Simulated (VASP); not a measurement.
A 71-atom supercell of ZnO (wurtzite) holds Ga on the Zn site with a neighbouring O vacancy in charge state +0. It is relaxed twice, with the total moment held at 1 and at 3 μB. Method: PBE GGA, VASP's PBE PAW potentials (set 64) (plane waves; VASP). Run with PREC = Normal, LREAL = Auto, ISYM = 0, EDIFF = 1E-5, 400 eV cut-off, 1×1×1 Γ-centred mesh, Gaussian smearing of 0.050 eV, potentials Zn O Ga.

The supercell is sampled at Γ alone, which is coarse: total energies, pressure and levels can be off, energies of defects by several tenths of an eV, and by more where electrons fill conduction levels, which lie far apart in so small a cell.

Question: Which spin state lies lower, and by how much?

Answer: The state with 1 μB lies lower, by 2.56 eV in this cell. Much of that gap comes from the small cell at Γ: in the 1 μB state the highest filled spin-up level is at 2.08 eV and the next one, which the 3 μB state has to fill, only at 3.69 eV. The value isn't that of an isolated defect.

The cell is a supercell with a defect, built from ZnO (wurtzite).
